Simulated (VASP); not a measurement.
A 63-atom supercell of C (diamond) holds Al on the C site with a neighbouring C vacancy in charge state +1. Two states are compared, one without spin polarisation (0 μB) and one with the total moment held at 2 μB. Each has its own atomic positions from PBE, at which HSE06 gives the energy without further relaxation. The numbers are results of HSE06 screened hybrid, VASP's PBE PAW potentials (set 64) (plane waves; VASP 6.6.1), not measurements. Numerical set-up: PREC = Normal, LREAL = Auto, ISYM = 0, NELECT = 250.0, EDIFF = 1E-5, 400 eV cut-off, 1×1×1 Γ-centred mesh, Gaussian smearing of 0.050 eV, potentials C Al.

The cell is charged, with a uniform compensating background. The supercell is sampled at Γ alone, which is coarse: total energies, pressure and levels can be off, energies of defects by several tenths of an eV.

**Question.** Which spin state lies lower, and by how much?

**Answer.** The state with 0 μB lies lower, by 1.04 eV.

The cell is a supercell with a defect, built from C (diamond). The cell's shape comes from a PBE relaxation.
